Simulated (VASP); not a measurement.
The cell holds one NaI (rock salt) (100) slab, with vacuum along c, ions free to move until forces fall under 0.03 eV/Å, no reconstruction beyond this cell, dipole correction on. Ionisation potential and electron affinity count from the cell's own band edges, surface states included.

Here is the system:

```xyz
8
Lattice="4.6132 0.0000 0.0000 0.0000 4.6132 0.0000 0.0000 0.0000 28.1734" Properties=species:S:1:pos:R:3 pbc="T T T"
Na     0.0000     2.3066     9.3198
Na     2.3066     4.6132    12.3715
Na     0.0000     2.3066    15.8019
Na     2.3066     4.6132    18.8536
I      0.0000     2.3066    12.4994
I      2.3066     4.6132     9.0971
I      0.0000     2.3066    19.0763
I      2.3066     0.0000    15.6740
```

Level of theory: PBE GGA, VASP's PBE PAW potentials (set 64) (plane waves; VASP 6.6.1). Numerical set-up: 400 eV cut-off, 5×5×1 Γ-centred mesh, Gaussian smearing of 0.050 eV, potentials Na_pv I.

Slab and bulk use different k-meshes, so the surface energy is good to a few per cent at best. Unless said otherwise, spin-orbit coupling is left out, though it shifts the bands of the heavy elements here.

Predict its surface energy, ionisation potential, electron affinity, band gap (on the k-mesh).

| Property | Value |
|---|---|
| surface energy | 0.09 J/m^2 |
| ionisation potential | 6.02 eV |
| electron affinity | 2.33 eV |
| band gap (on the k-mesh) | 3.69 eV |

The cell is a thin slab with vacuum, built from NaI (rock salt): (100) face.
